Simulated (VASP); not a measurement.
Calculation: PBE GGA with D4 dispersion, VASP's PBE PAW potentials (set 64) (plane waves; VASP).

VASP input:

### KPOINTS
```
Automatic mesh
0
Gamma
6 6 4
0 0 0
```

File POSCAR:
```
Se
1
    2.0519895802    -3.5541501977     0.0000000000
    2.0519895802     3.5541501977    -0.0000000000
    0.0000000000     0.0000000000     5.0885820431
Se
3
Direct
  1.0000000000   0.2461061285   0.6666670000
  0.7538938715   0.7538938715   0.0000000000
  0.2461061285   1.0000000000   0.3333330000
```

### INCAR
```
SYSTEM=Se
PREC=Accurate; ENCUT=520; LREAL=.False.
LASPH=.True.
EDIFF=1E-6; NELM=100; ALGO=Normal
LMAXMIX=4
ISMEAR=0; SIGMA=0.05
GGA=PE; IVDW=13
IBRION=2; NSW=60; ISIF=3
EDIFFG=-0.02
LWAVE=.False.; LCHARG=.False.
```

POTCAR, in this order: Se (PBE.64 set). Program: vasp_std.

Question: Estimate the energy per atom (σ→0), dispersion energy per cell (3 atoms), volume per atom, band gap (on the k-mesh).

Answer: 
| Quantity | Result |
|---|---|
| energy per atom (σ→0) | -373.1 kJ/mol of atoms |
| dispersion energy per cell (3 atoms) | -114.1 kJ/mol of cells |
| band gap (on the k-mesh) | 0.50 eV |
| volume per atom | 24.42 Å³/atom |

### OSZICAR
```
...
   6 F= -.11599203E+02 E0= -.11599203E+02  d E =-.118758E-03
       N       E                     dE             d eps       ncg     rms          rms(c)
DAV:   1    -0.104180740954E+02    0.40575E-02   -0.99107E-02   624   0.192E+00    0.183E-01
DAV:   2    -0.104175981828E+02    0.47591E-03   -0.40572E-03   694   0.443E-01    0.912E-02
DAV:   3    -0.104173048016E+02    0.29338E-03   -0.50555E-04   679   0.132E-01    0.357E-02
DAV:   4    -0.104172748739E+02    0.29928E-04   -0.10395E-04   694   0.609E-02    0.153E-02
DAV:   5    -0.104172752145E+02   -0.34065E-06   -0.31577E-06   649   0.136E-02
   7 F= -.11599330E+02 E0= -.11599330E+02  d E =-.246002E-03
```

The compound is Se in the trig structure. This run relaxes it. Symmetry was kept, so distortions that lower it aren't found. The start is the result of an earlier pass.
